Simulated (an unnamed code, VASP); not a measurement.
**InSe (In2Se2 3 layers, AB): VASP beside the unnamed code**

One calculation is typed for both programs; each brings its own data sets. How far apart do they land? Of the first pair: The structure shown is the start of the unnamed-code relaxation below; VASP solves that cell, so the two are compared at the walk's first step.

Calculated with the unnamed code; plane waves, with VASP 6.6.1 beside it; PBE with D3(BJ).

**1. Starting point**

The cell holds 12 atoms: 6 Se and 6 In. Cell: a = 4.134 Å, b = 4.134 Å, c = 74.229 Å, α = 90.0°, β = 90.0°, γ = 120.0°. Vacuum lies along c.

**2. The unnamed code: relaxation, PBE with D3(BJ)**

The unnamed code runs on its default PAW (the set named soft_2) files.

The two programs are compared at the cell with which this relaxation starts, whose forces are those of its first step.

The input, input.yaml:

```yaml
crystal:
  lattice:
    - [4.134, 0.0, 0.0]
    - [-2.067, 3.5801490192, 0.0]
    - [0.0, 0.0, 74.2287283935]
  atoms:
    - { symbol: Se, position: [0.3333333333, 0.6666666667, 0.3543102592] }
    - { symbol: In, position: [0.0, 0.0, 0.3698225111] }
    - { symbol: In, position: [0.0, 0.0, 0.4080826304] }
    - { symbol: Se, position: [0.3333333333, 0.6666666667, 0.4235948823] }
    - { symbol: Se, position: [0.6666666667, 0.3333333333, 0.4653576885] }
    - { symbol: In, position: [0.3333333333, 0.6666666667, 0.4808699404] }
    - { symbol: In, position: [0.3333333333, 0.6666666667, 0.5191300596] }
    - { symbol: Se, position: [0.6666666667, 0.3333333333, 0.5346423115] }
    - { symbol: Se, position: [0.3333333333, 0.6666666667, 0.5764051177] }
    - { symbol: In, position: [0.0, 0.0, 0.5919173696] }
    - { symbol: In, position: [0.0, 0.0, 0.6301774889] }
    - { symbol: Se, position: [0.3333333333, 0.6666666667, 0.6456897408] }
  periodic: [true, true, false]
kpoints:
  mp_grid: { grid: [12, 12, 1] }
hamiltonian:
  xc: pbe
  dispersion: d3bj
scf:
  occupations: { method: fermi_dirac, width: 0.05 }
  convergence: { dr2_threshold: 1.0e-09 }
relax:
  f_tol: 0.004
  max_steps: 90
  cell: {}
output:
  write_potential: true
  write_density: true
  volumetric_format: npy
```

Launch:

```sh
$ dft run input.yaml --threads 4 --pin off --max-ram 16384MiB --backend cpu --events-out ev --progress --plain --runs-dir out
```

Numbers of over 12 decimals in the logs are rounded to 6 here.

What it wrote:

```text
Warning: relax.cell: scf.convergence.dr2_threshold = 1e-9 eV is looser than the 1.19954841783e-10 eV advised for a relaxation that steers and ends on the stress (1e-10 eV for each atom of the cell: 12, times the square of relax.cell.stress_2d_tol = 0.05 N/m over 31.6 Å (the atoms' height at the walk's start and 5 Å past either face), 1.581e-2 GPa, over a crystal's default 0.05). What an SCF threshold leaves in a stress goes as its square root, and in the free energy as the threshold itself, and one threshold admits the most on a small cell: [figures from the program's tests cut] Set scf.convergence.dr2_threshold to 1.19954841783e-10 eV or tighter. [rest of the remark cut]
Engine: dft, aarch64-unknown-linux-gnu
Pseudopotentials: kind: paw
Pseudopotential: Se, paw, valence charge 16, recommended cutoff 420 eV (normal), Se.paw
Pseudopotential: In, paw, valence charge 13, recommended cutoff 420 eV (normal), In.paw
Functional definition: PBE
  parameter kappa = 0.804
  parameter beta = 0.066725
  exchange = pbe_x(kappa = kappa, mu = beta*pi^2/3)
  correlation = pbe_c(beta = beta)
Crystal: 12 atoms, lattice volume = 1098.610 Å³
Basis set: ecut = 420 eV, 21165 PW (Γ), exchange–correlation on 60×60×1000 points (8 copies of the dense FFT grid, shifted against one another)
Bands: 105, of which v1, the nominal top of the filled ones, is band 87 counted from 1 (86 counted from 0)
Symmetry: 12 space group operations
Space group: P-6m2 (ITA 187), of the structure as read, at distance tolerance 1.0e-4 Å
k-points: 19 of 144 (time reversal used)
Non-local potential: Se, projectors of the file, l = 0: 2, l = 1: 2, l = 2: 3, l = 3: 1
Non-local potential: In, projectors of the file, l = 0: 2, l = 1: 2, l = 2: 2, l = 3: 2
PAW form: soft (Blöchl's): semilocal exchange-correlation on the pseudo side does not see the compensation charge
PAW one-centre angular grid: Se, 590 points (default); XC on 64 Gauss nodes
PAW one-centre angular grid: In, 590 points (default); XC on 64 Gauss nodes
Initial density: superposition of atomic densities (neutral atoms: chi_scale 0, normalization atom), corrected by the library's trained network
Initial wavefunctions: pseudopotential atomic-orbital guess
Functional: x = pbe(κ = 0.804, μ = 0.219515), c = pbe(β = 0.066725)
SCF iter   1: F=—  HF=-66410.748948 eV  |F-HF|=—  |Δ(HF+E_count)|=         —  Δρ=1.10e-3  dr2=4.37e-2  ethr=1.77e-3  ⟨swp⟩=9.2  Hψ=9409  notcnv=0  defer=41
preconditioner: auto → LDOS  [insulator: Δε(μ)=0.315 eV  Ē_g=13.867 eV  σ=0.050 eV  W_gap=0.87  n_scr=184 (ndim 8)  ℏωp=12.0 eV  f_vac=0.664  D(μ)=0.06/eV (n_scr^D=2)  ε∞_Penn≈1.7  β→1.0]
SCF iter   2: F=—  HF=-66410.802141 eV  |F-HF|=—  |Δ(HF+E_count)|=   5.32e-2  Δρ=2.01e-3  dr2=3.35e-1  ethr=2.51e-5  ⟨swp⟩=3.5  Hψ=4794  notcnv=0  defer=198
SCF iter   3: F=—  HF=-66410.747372 eV  |F-HF|=—  |Δ(HF+E_count)|=   5.48e-2  Δρ=3.32e-4  dr2=1.00e-2  ethr=2.51e-5  ⟨swp⟩=3.0  Hψ=3333  notcnv=0  defer=198
SCF iter   4: F=—  HF=-66410.746031 eV  |F-HF|=—  |Δ(HF+E_count)|=   1.34e-3  Δρ=1.48e-4  dr2=2.20e-3  ethr=5.76e-6  ⟨swp⟩=3.0  Hψ=2738  notcnv=0  defer=198
SCF iter   5: F=—  HF=-66410.745740 eV  |F-HF|=—  |Δ(HF+E_count)|=   2.91e-4  Δρ=3.80e-5  dr2=4.00e-5  ethr=1.26e-6  ⟨swp⟩=3.0  Hψ=2756  notcnv=0  defer=198
SCF iter   6: F=—  HF=-66410.745716 eV  |F-HF|=—  |Δ(HF+E_count)|=   2.36e-5  Δρ=1.44e-5  dr2=3.00e-6  ethr=2.30e-8  ⟨swp⟩=3.6  Hψ=4547  notcnv=0  defer=198
SCF iter   7: F=—  HF=-66410.745652 eV  |F-HF|=—  |Δ(HF+E_count)|=   6.41e-5  Δρ=6.11e-6  dr2=1.51e-6  ethr=1.73e-9  ⟨swp⟩=2.6  Hψ=3596  notcnv=0  defer=198
SCF iter   8: F=—  HF=-66410.745653 eV  |F-HF|=—  |Δ(HF+E_count)|=   2.00e-7  Δρ=1.86e-6  dr2=1.37e-7  ethr=8.67e-10  ⟨swp⟩=2.8  Hψ=3051  notcnv=0  defer=198
SCF iter   9: F=—  HF=-66410.745653 eV  |F-HF|=—  |Δ(HF+E_count)|=   3.29e-8  Δρ=6.32e-7  dr2=7.66e-9  ethr=7.86e-11  ⟨swp⟩=2.7  Hψ=2902  notcnv=0  defer=198
SCF iter  10: F=-66410.745653 eV  HF=-66410.745653 eV  |F-HF|=1.98e-9  |Δ(HF+E_count)|=   1.62e-8  Δρ=1.85e-7  dr2=5.71e-10  ethr=1.00e-12  ⟨swp⟩=8.2  Hψ=14341  notcnv=0
SCF 1 converged in 10 iterations: F = -66410.745653 eV  dr2 = 5.71e-10
  greatest PAW one-centre occupation: 1.000 electrons in one spin orbital (limit 2), on the Se atom at site 3 (counted from 0), in its partial waves of l = 2
[...]
SCF converged after 6 iterations
Free energy (F): -66410.970389 eV
Harris-Foulkes:  -66410.970389 eV  (|F-HF|=1.12e-9)
Internal energy: -66410.970375 eV  (E = F + TS)
E sigma→0 (E₀):  -66410.970382 eV
Entropy (-TS):   -0.000014 eV (-0.001 meV/atom)
Fermi energy:    -5.026957 eV
--- Per-component energies (eV) ---
  E_band       = -4910.942571
  E_kinetic    = 2166.528356
  E_local      = -2027037.687551  (includes V_loc(G=0)·N_el)
  E_nonlocal   = -1371.153512
  E_hartree    = 1011510.882274
  E_xc         = -1915.458092
  E_vxc        = -1182.508125  (∫ρ·V_xc dr)
  E_paw        = -36398.210524  (= ΣΔE_a)
  E_vpaw       = -507.866695  (= ΣTr[D̂ρ^β])
  E_aug_tail   = -0.003453  (compensation charges beyond the density's cutoff)
  E_ewald      = 986637.406388
  E_disp       = -3.274260  (pairwise vdW)
  E_smearing   = -0.000014  (= −TS)
  E_closure    = -0.000000  (closes the sum)
  Σ components = -66410.970389   (vs F -66410.970389, Δ=0.00e0)
--- Forces (eV/Å), atoms counted from 1 ---
  atom   1  Se     0.00000000     0.00000000    -0.00044858
  atom   2  In    -0.00000000    -0.00000000    -0.00013210
  atom   3  In    -0.00000000    -0.00000000    -0.00030946
  atom   4  Se     0.00000000     0.00000000    -0.00000860
  atom   5  Se     0.00000000     0.00000000    -0.00023384
  atom   6  In    -0.00000000    -0.00000000     0.00014875
  atom   7  In    -0.00000000    -0.00000000    -0.00014875
  atom   8  Se    -0.00000000     0.00000000     0.00023384
  atom   9  Se     0.00000000     0.00000000     0.00000860
  atom  10  In    -0.00000000    -0.00000000     0.00030946
  atom  11  In    -0.00000000    -0.00000000     0.00013210
  atom  12  Se     0.00000000     0.00000000     0.00044858
  max |Σ_I F_I| component: 8.21e-17 eV/Å
--- 2D stress c σ (N/m, compression-positive) ---
       -0.006211      -0.000000       0.000000
        0.000000      -0.006211      -0.000000
        0.000000      -0.000000      -0.000000
  P = ½ c Tr σ = -0.0062 N/m
--- Band table (eV; the first three rows and the last of 19) ---
  k-point 0: bands = [... 83 lower, -6.3628, -6.3628, -6.1208, -5.5293, -4.6865, -4.2000, -3.6952, -3.1759, ... 14 higher]
  k-point 1: bands = [... 83 lower, -6.4278, -6.2980, -5.9343, -5.4811, -4.2402, -3.9069, -3.5020, -2.7965, ... 14 higher]
  k-point 2: bands = [... 83 lower, -6.6022, -6.2193, -5.8860, -5.5808, -3.6091, -3.4566, -3.2582, -2.5423, ... 14 higher]
  k-point 18: bands = [... 83 lower, -7.2882, -7.0809, -7.0738, -6.8174, -3.5691, -3.4338, -3.3898, -2.9559, ... 14 higher]
  the weakly bound empty levels are not read free of the cell's end (no_gap_told)
--- Relaxed structure (6 steps of the walk, 5 accepted, 1 SCFs on fresh bases) ---
  F+E_penalty+E_count = -66410.97038905 eV   max|allowed force component| = 4.486e-4 eV/Å   (the final SCF, on the basis selected at the relaxed cell)
  cell:  # Å, volume = 1045.6947 Å³
    - [4.033213, 0, 0]
    - [-2.016606, 3.492865, 0]
    - [0, 0, 74.2287283935]
  atoms:
    - { symbol: Se, position: [0.333333, 0.666667, 0.351774] }
    - { symbol: In, position: [-1.2461770119566232e-17, -3.109144593544366e-17, 0.369166] }
    - { symbol: In, position: [-1.258008754250421e-17, -3.1328080781319613e-17, 0.406809] }
    - { symbol: Se, position: [0.333333, 0.666667, 0.424129] }
    - { symbol: Se, position: [0.666667, 0.333333, 0.463859] }
    - { symbol: In, position: [0.333333, 0.666667, 0.481187] }
    - { symbol: In, position: [0.333333, 0.666667, 0.518813] }
    - { symbol: Se, position: [0.666667, 0.333333, 0.536141] }
    - { symbol: Se, position: [0.333333, 0.666667, 0.575871] }
    - { symbol: In, position: [-1.2091535223353526e-17, -3.0350976143018246e-17, 0.593191] }
    - { symbol: In, position: [-1.2209852646291498e-17, -3.058761098889419e-17, 0.630834] }
    - { symbol: Se, position: [0.333333, 0.666667, 0.648226] }
```

Run time: 9.6 min. Hardware: 4 threads of Arm Neoverse V1, shared host; peak memory 3.3 GiB.

[end of part 1 of 2]

[Lines on the potential files, build, host, timing and source positions are cut from VASP's logs without a mark.]

[Logs are printed without paths, hosts, clocks, repeated set-up lines and the standing remarks that a program may print on its own settings, such as how far it seeks lower states.]

[Hosts, paths, dates, database ids (printed as entryN), source tags and the programs' standing remarks are cut or masked in the printed files.]

[VASP runs that did not converge can be left out without a line of their own.]
